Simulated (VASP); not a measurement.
Method: PBE GGA, VASP's PBE PAW potentials (set 64) (plane waves; VASP).

The input files of a VASP run:

File POSCAR:
```
TiN on Ru
1.0
  5.1929180000   0.0000000000   0.0000000000
 -2.5964590000   4.4971990000   0.0000000000
  0.0000000000   0.0000000000  29.6399130000
Ru N Ti
16 9 9
direct
  0.3333330000   0.1666670000   0.2530370000
  0.3333330000   0.1666670000   0.3974370000
  0.1666670000   0.3333330000   0.3252370000
  0.1666670000   0.3333330000   0.4696370000
  0.3333330000   0.6666670000   0.2530370000
  0.3333330000   0.6666670000   0.3974370000
  0.1666670000   0.8333330000   0.3252370000
  0.1666670000   0.8333330000   0.4696370000
  0.8333330000   0.1666670000   0.2530370000
  0.8333330000   0.1666670000   0.3974370000
  0.6666670000   0.3333330000   0.3252370000
  0.6666670000   0.3333330000   0.4696370000
  0.8333330000   0.6666670000   0.2530370000
  0.8333330000   0.6666670000   0.3974370000
  0.6666670000   0.8333330000   0.3252370000
  0.6666670000   0.8333330000   0.4696370000
  0.5000000000   0.3333330000   0.7469630000
  0.1666670000   0.3333330000   0.6643730000
  0.5000000000   0.6666670000   0.5817820000
  0.8333330000   0.0000000000   0.7469630000
  0.5000000000   0.0000000000   0.6643730000
  0.8333330000   0.3333330000   0.5817820000
  0.1666670000   0.6666670000   0.7469630000
  0.8333330000   0.6666670000   0.6643730000
  0.1666670000   1.0000000000   0.5817820000
  0.5000000000   0.6666670000   0.7056680000
  0.5000000000   0.3333330000   0.6230780000
  0.1666670000   0.3333330000   0.5404870000
  0.8333330000   0.3333330000   0.7056680000
  0.8333330000   0.0000000000   0.6230780000
  0.5000000000   0.0000000000   0.5404870000
  0.1666670000   1.0000000000   0.7056680000
  0.1666670000   0.6666670000   0.6230780000
  0.8333330000   0.6666670000   0.5404870000
```

INCAR:
```
SYSTEM = TiN on Ru
PREC = Normal
ENCUT = 450
EDIFF = 1E-5
NELM = 100
ALGO = Normal
LREAL = Auto
LASPH = .TRUE.
ISMEAR = 1
SIGMA = 0.1
GGA = PE
LMAXMIX = 4
LWAVE = .TRUE.
LCHARG = .FALSE.
NELMIN = 4
LDIPOL = .TRUE.
IDIPOL = 3
DIPOL = 0.5 0.5 0.5
SYMPREC = 1E-4
IBRION = 2
ISIF = 2
NSW = 70
EDIFFG = -0.03
```

### KPOINTS
```
Automatic mesh
0
Gamma
5 5 1
0 0 0
```

POTCAR, in this order: Ru N Ti (PBE.64 set). Program: vasp_std.

Output of the run:

OSZICAR:
```
...
  17 F= -.31044998E+03 E0= -.31044640E+03  d E =-.150773E-01
       N       E                     dE             d eps       ncg     rms          rms(c)
DAV:   1    -0.310451363224E+03   -0.13966E-02   -0.10064E+00  1260   0.253E+00    0.214E-01
DAV:   2    -0.310616924628E+03   -0.16556E+00   -0.74961E-01  2044   0.279E+00    0.253E+00
DAV:   3    -0.310452128780E+03    0.16480E+00   -0.64072E-01  2020   0.275E+00    0.272E-01
DAV:   4    -0.310452838444E+03   -0.70966E-03   -0.17098E-02  1708   0.394E-01    0.208E-01
DAV:   5    -0.310452336190E+03    0.50225E-03   -0.46669E-03  1788   0.285E-01    0.158E-01
DAV:   6    -0.310452224881E+03    0.11131E-03   -0.12293E-03  1908   0.150E-01    0.129E-01
DAV:   7    -0.310452251125E+03   -0.26244E-04   -0.27767E-03  1884   0.180E-01    0.122E-01
DAV:   8    -0.310452140714E+03    0.11041E-03   -0.14047E-03  1764   0.128E-01    0.827E-02
DAV:   9    -0.310452004159E+03    0.13655E-03   -0.60055E-04  1884   0.918E-02    0.421E-02
DAV:  10    -0.310452011183E+03   -0.70238E-05   -0.52455E-04  1916   0.684E-02    0.388E-02
DAV:  11    -0.310451994528E+03    0.16655E-04   -0.14679E-04  1836   0.461E-02    0.217E-02
DAV:  12    -0.310451992059E+03    0.24690E-05   -0.57235E-05  1428   0.238E-02
  18 F= -.31045199E+03 E0= -.31044837E+03  d E =-.170940E-01
       N       E                     dE             d eps       ncg     rms          rms(c)
DAV:   1    -0.310453133110E+03   -0.11386E-02   -0.49140E+00  1250   0.594E+00    0.430E-01
DAV:   2    -0.310532724068E+03   -0.79591E-01   -0.34095E-01  1804   0.228E+00    0.197E+00
DAV:   3    -0.310523635057E+03    0.90890E-02   -0.91581E-01  1956   0.307E+00    0.167E+00
DAV:   4    -0.310459983511E+03    0.63652E-01   -0.30361E-01  1892   0.168E+00    0.480E-01
DAV:   5    -0.310459542616E+03    0.44089E-03   -0.22289E-02  1788   0.475E-01    0.316E-01
DAV:   6    -0.310459251552E+03    0.29106E-03   -0.68947E-03  1788   0.351E-01    0.287E-01
DAV:   7    -0.310459626167E+03   -0.37462E-03   -0.73189E-03  1876   0.393E-01    0.278E-01
DAV:   8    -0.310458219928E+03    0.14062E-02   -0.70358E-03  1868   0.344E-01    0.127E-01
DAV:   9    -0.310458064332E+03    0.15560E-03   -0.18459E-03  1876   0.160E-01    0.910E-02
DAV:  10    -0.310458013048E+03    0.51284E-04   -0.86195E-04  1780   0.105E-01    0.528E-02
DAV:  11    -0.310457984279E+03    0.28770E-04   -0.25010E-04  1932   0.460E-02    0.241E-02
DAV:  12    -0.310457976779E+03    0.74996E-05   -0.69517E-05  1420   0.312E-02
  19 F= -.31045798E+03 E0= -.31045463E+03  d E =-.598472E-02
       N       E                     dE             d eps       ncg     rms          rms(c)
DAV:   1    -0.310457976848E+03    0.74308E-05   -0.10666E-03  1300   0.889E-02    0.128E-02
DAV:   2    -0.310458581556E+03   -0.60471E-03   -0.26958E-03  1804   0.163E-01    0.164E-01
DAV:   3    -0.310457986641E+03    0.59491E-03   -0.27873E-03  1644   0.167E-01    0.266E-02
DAV:   4    -0.310457978155E+03    0.84863E-05   -0.45498E-05  1172   0.270E-02
  20 F= -.31045798E+03 E0= -.31045463E+03  d E =-.598610E-02
       N       E                     dE             d eps       ncg     rms          rms(c)
DAV:   1    -0.310458985815E+03   -0.99917E-03   -0.77503E-01  1250   0.223E+00    0.177E-01
DAV:   2    -0.310564266407E+03   -0.10528E+00   -0.45072E-01  2036   0.218E+00    0.207E+00
DAV:   3    -0.310459404390E+03    0.10486E+00   -0.41378E-01  2004   0.216E+00    0.174E-01
DAV:   4    -0.310459857856E+03   -0.45347E-03   -0.89787E-03  1724   0.274E-01    0.134E-01
DAV:   5    -0.310459853793E+03    0.40624E-05   -0.26650E-03  1796   0.209E-01    0.136E-01
DAV:   6    -0.310459684625E+03    0.16917E-03   -0.19993E-03  1892   0.198E-01    0.944E-02
DAV:   7    -0.310459675685E+03    0.89397E-05   -0.14641E-03  1852   0.144E-01    0.872E-02
DAV:   8    -0.310459617147E+03    0.58538E-04   -0.68242E-04  1820   0.104E-01    0.617E-02
DAV:   9    -0.310459540702E+03    0.76445E-04   -0.40838E-04  1932   0.785E-02    0.294E-02
DAV:  10    -0.310459545529E+03   -0.48269E-05   -0.25471E-04  1908   0.510E-02    0.302E-02
DAV:  11    -0.310459534224E+03    0.11305E-04   -0.71786E-05  1484   0.316E-02    0.136E-02
DAV:  12    -0.310459532904E+03    0.13203E-05   -0.22742E-05   948   0.172E-02
  21 F= -.31045953E+03 E0= -.31045628E+03  d E =-.155475E-02
       N       E                     dE             d eps       ncg     rms          rms(c)
DAV:   1    -0.310459562708E+03   -0.28483E-04   -0.85700E-02  1260   0.741E-01    0.579E-02
DAV:   2    -0.310470100401E+03   -0.10538E-01   -0.43384E-02  2020   0.685E-01    0.676E-01
DAV:   3    -0.310459617085E+03    0.10483E-01   -0.40643E-02  1980   0.669E-01    0.535E-02
DAV:   4    -0.310459660424E+03   -0.43339E-04   -0.78579E-04  1708   0.843E-02    0.433E-02
DAV:   5    -0.310459660246E+03    0.17762E-06   -0.27224E-04  1660   0.660E-02    0.426E-02
DAV:   6    -0.310459648645E+03    0.11601E-04   -0.25271E-04  1668   0.684E-02    0.325E-02
DAV:   7    -0.310459642347E+03    0.62983E-05   -0.17078E-04  1644   0.522E-02    0.277E-02
DAV:   8    -0.310459639195E+03    0.31515E-05   -0.76238E-05  1484   0.356E-02
  22 F= -.31045964E+03 E0= -.31045643E+03  d E =-.166104E-02
       N       E                     dE             d eps       ncg     rms          rms(c)
DAV:   1    -0.310459906942E+03   -0.26460E-03   -0.87999E-01  1250   0.238E+00    0.169E-01
DAV:   2    -0.310486405771E+03   -0.26499E-01   -0.10630E-01  1820   0.115E+00    0.109E+00
DAV:   3    -0.310462201224E+03    0.24205E-01   -0.12387E-01  1892   0.121E+00    0.264E-01
DAV:   4    -0.310461133888E+03    0.10673E-02   -0.11278E-02  1836   0.392E-01    0.161E-01
DAV:   5    -0.310460933921E+03    0.19997E-03   -0.28319E-03  1716   0.197E-01    0.112E-01
DAV:   6    -0.310460936181E+03   -0.22594E-05   -0.21547E-03  1748   0.161E-01    0.109E-01
DAV:   7    -0.310460907068E+03    0.29113E-04   -0.20073E-03  1860   0.186E-01    0.817E-02
DAV:   8    -0.310460798711E+03    0.10836E-03   -0.15275E-03  1908   0.161E-01    0.597E-02
DAV:   9    -0.310460750564E+03    0.48147E-04   -0.29509E-04  1708   0.572E-02    0.338E-02
DAV:  10    -0.310460731171E+03    0.19393E-04   -0.85133E-05  1140   0.332E-02    0.143E-02
DAV:  11    -0.310460731151E+03    0.19862E-07   -0.43330E-05  1220   0.221E-02
  23 F= -.31046073E+03 E0= -.31045754E+03  d E =-.109196E-02
       N       E                     dE             d eps       ncg     rms          rms(c)
DAV:   1    -0.310460730475E+03    0.69629E-06   -0.12166E-03  1290   0.892E-02    0.911E-03
DAV:   2    -0.310460747098E+03   -0.16623E-04   -0.90258E-05  1500   0.353E-02    0.289E-02
DAV:   3    -0.310460756637E+03   -0.95391E-05   -0.21523E-04  1036   0.505E-02    0.332E-02
DAV:   4    -0.310460733380E+03    0.23257E-04   -0.14805E-04   975   0.428E-02    0.956E-03
DAV:   5    -0.310460731793E+03    0.15864E-05   -0.13110E-05   804   0.142E-02
  24 F= -.31046073E+03 E0= -.31045755E+03  d E =-.109260E-02
       N       E                     dE             d eps       ncg     rms          rms(c)
DAV:   1    -0.310460924682E+03   -0.19130E-03   -0.25039E-01  1250   0.124E+00    0.106E-01
DAV:   2    -0.310462493213E+03   -0.15685E-02   -0.10355E-02  1668   0.376E-01    0.240E-01
DAV:   3    -0.310461582724E+03    0.91049E-03   -0.95666E-03  1751   0.383E-01    0.148E-01
DAV:   4    -0.310461449988E+03    0.13274E-03   -0.34374E-03  1884   0.191E-01    0.128E-01
DAV:   5    -0.310461303026E+03    0.14696E-03   -0.14593E-03  1924   0.132E-01    0.879E-02
DAV:   6    -0.310461351459E+03   -0.48433E-04   -0.51787E-04  1788   0.839E-02    0.946E-02
DAV:   7    -0.310461235801E+03    0.11566E-03   -0.63936E-04  1812   0.105E-01    0.486E-02
DAV:   8    -0.310461207540E+03    0.28261E-04   -0.23225E-04  1780   0.538E-02    0.249E-02
DAV:   9    -0.310461202434E+03    0.51060E-05   -0.82357E-05  1636   0.328E-02
  25 F= -.31046120E+03 E0= -.31045788E+03  d E =-.470641E-03
```

OUTCAR:
```
------------------------ aborting loop because EDIFF is reached ----------------------------------------
  FORCE on cell =-STRESS in cart. coord.  units (eV):
  Direction    XX          YY          ZZ          XY          YZ          ZX
  --------------------------------------------------------------------------------------
  Total       41.4615180     41.4615197     -0.4761008     -0.0000005      0.0000000      0.0000000
  in kB       95.9677442     95.9677482     -1.1019933     -0.0000012      0.0000000      0.0000000
  external PRESSURE =      63.6111664 kB  Pullay stress =       0.0000000 kB
  volume of cell :      692.20
      direct lattice vectors                 reciprocal lattice vectors
     5.192918000  0.000000000  0.000000000     0.192569958  0.111180315  0.000000000
    -2.596459000  4.497199000  0.000000000     0.000000000  0.222360629  0.000000000
     0.000000000  0.000000000 29.639913000     0.000000000  0.000000000  0.033738291
 POSITION                                       TOTAL-FORCE (eV/Angst)
 -----------------------------------------------------------------------------------
      1.29276      0.75475      7.32497         0.009076     -0.001788     -0.010140
      1.30717      0.74326     11.61307        -0.005418     -0.001004      0.006257
      0.00000      1.49906      9.44685        -0.000000     -0.000000     -0.019627
      0.00000      1.49906     13.67174        -0.000000      0.000000     -0.010084
     -0.00179      2.99079      7.32497        -0.002989      0.008754     -0.010140
      0.00096      3.00902     11.61307         0.003579     -0.004190      0.006257
     -1.29807      3.74752      9.46771        -0.008882     -0.004170     -0.001121
     -1.27807      3.73673     13.92832         0.002879     -0.000339      0.010914
      3.90194      0.75166      7.32497        -0.006087     -0.006966     -0.010140
      3.88478      0.74493     11.61307         0.001839      0.005194      0.006257
      2.59626      1.49900      9.46771         0.000830      0.009777     -0.001121
      2.57692      1.48708     13.92832        -0.001733     -0.002324      0.010914
      2.59646      2.99813      7.30771        -0.000000     -0.000000     -0.025892
      2.59646      2.99813     11.61073        -0.000000     -0.000000     -0.007589
      1.29827      3.74787      9.46771         0.008052     -0.005607     -0.001121
      1.29762      3.77059     13.92832        -0.001146      0.002663      0.010914
      1.73034      1.49864     22.09445         0.002867     -0.001920      0.003770
      0.00000      1.49906     19.75468        -0.000000     -0.000000     -0.012787
      0.86374      2.99353     17.34305         0.000334     -0.002868     -0.005145
      4.32738      0.00076     22.09445        -0.003096     -0.001523      0.003770
      2.59646      0.00000     19.75612        -0.000000     -0.000000     -0.008264
      3.46680      1.49986     17.34305         0.002317      0.001723     -0.005145
     -0.86480      2.99780     22.09445         0.000229      0.003443      0.003770
      2.59646      2.99813     19.76078        -0.000000     -0.000000     -0.006115
      0.86237      0.00381     17.34305        -0.002651      0.001145     -0.005145
      0.86707      2.99885     21.28111        -0.001393     -0.003900      0.013122
      1.72960      1.49974     18.60479        -0.004241      0.002059      0.014269
      0.00000      1.49906     16.12016        -0.000000     -0.000000     -0.011096
      3.46053      1.50008     21.28111         0.004074      0.000744      0.013122
      4.32870      0.00086     18.60479         0.003904      0.002644      0.014269
      2.59646      0.00000     16.19669        -0.000000     -0.000000      0.011154
     -1.73115      4.49547     21.28111        -0.002681      0.003156      0.013122
     -0.86538      2.99661     18.60479         0.000338     -0.004702      0.014269
      2.59646      2.99813     16.20130        -0.000000      0.000000     -0.005478
 -----------------------------------------------------------------------------------
    total drift:                               -0.000059      0.000037      0.027183
  FREE ENERGIE OF THE ION-ELECTRON SYSTEM (eV)
  ---------------------------------------------------
  free  energy   TOTEN  =      -310.4612024341 eV

  energy  without entropy=     -310.4512481128  energy(sigma->0) =     -310.45788433

 reached required accuracy - stopping structural energy minimisation
```
(Selected blocks of OUTCAR.)

File CONTCAR:
```
TiN on Ru
   1.00000000000000
     5.1929179999999997    0.0000000000000000    0.0000000000000000
    -2.5964589999999999    4.4971990000000002    0.0000000000000000
     0.0000000000000000    0.0000000000000000   29.6399130000000000
  Ru              N               Ti
    16     9     9
Direct
     0.3328611798994396    0.1678272716232969    0.2471319255524937
     0.3343572635185045    0.1652711207969298    0.3918051119858648
     0.1666669999999968    0.3333330000000032    0.3187207153514175
     0.1666669999999968    0.3333330000000032    0.4612611806630750
     0.3321727283767030    0.6650349082761330    0.2471319255524937
     0.3347288792030701    0.6690871427215652    0.3918051119858648
     0.1666824884263906    0.8333018218717664    0.3194244842026673
     0.1693330041348961    0.8309021183660575    0.4699177758950767
     0.8349650917238670    0.1671388201005604    0.2471319255524937
     0.8309128572784348    0.1656427364814955    0.3918051119858648
     0.6666203334453662    0.3333175115736094    0.3194244842026673
     0.6615701142311521    0.3306669958651038    0.4699177758950767
     0.8333330000000032    0.6666669999999968    0.2465494920563568
     0.8333330000000032    0.6666669999999968    0.3917260524597263
     0.6666981781282336    0.8333796665546338    0.3194244842026673
     0.6690978816339425    0.8384298857688479    0.4699177758950767
     0.4998305235485608    0.3332377211897898    0.7454289311071330
     0.1666669999999968    0.3333330000000032    0.6664890241705942
     0.4991525586647073    0.6656436627654807    0.5851249358580678
     0.8334071976412292    0.0001694764514393    0.7454289311071330
     0.5000000000000000    0.0000000000000000    0.6665378306491013
     0.8343563372345193    0.3335088958992268    0.5851249358580678
     0.1667622788102099    0.6665928023587708    0.7454289311071330
     0.8333330000000032    0.6666669999999968    0.6666950184612754
     0.1664911041007734    0.0008474413352927    0.5851249358580678
     0.5003852680911983    0.6668256562144351    0.7179882814405846
     0.4998096114871453    0.3334824466973555    0.6276938831822845
     0.1666669999999968    0.3333330000000032    0.5438666324985756
     0.8331743437855649    0.3335596118767632    0.7179882814405846
     0.8336728352102100    0.0001903885128547    0.6276938831822845
     0.5000000000000000    0.0000000000000000    0.5464487940400207
     0.1664403881232369    0.9996147319088017    0.7179882814405846
     0.1665175533026445    0.6663271647897900    0.6276938831822845
     0.8333330000000032    0.6666669999999968    0.5466042719773131
```

Only the atoms were relaxed; the cell was held fixed, so the stress left at the end is not relaxed away.

The cell is a stack of two materials on one in-plane lattice, with vacuum above and below. The Ru is compressed in the plane by about 4% to fit the TiN, and the large in-plane stress mostly reflects this strain.
